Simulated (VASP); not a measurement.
Level of theory: PBEsol GGA, VASP's PBE PAW potentials (set 64) (plane waves; VASP). For the first row: Numerical set-up: 400 eV cut-off, 12×12×10 Γ-centred mesh, tetrahedra with Blöchl corrections, potentials Mg Sn_d.

```csv
system,energy (eV/atom)
MgSn (space group P4/mmm),-3.1468
Mg (hcp),-1.7234
Sn (beta),-4.2599
```

The MgSn cell is a hypothetical ordered structure held in its symmetry; at this level it is elastically unstable to shear (C66 is negative). The references are the elements' solids at the same level; no temperature or zero-point terms are added.

**Question.** What is the formation energy per atom of MgSn?

**Answer.** The references average (1×(-1.7234) + 1×(-4.2599))/2 = -2.9916 eV, so the formation energy is -3.1468 − (-2.9916) = -0.155 eV/atom.
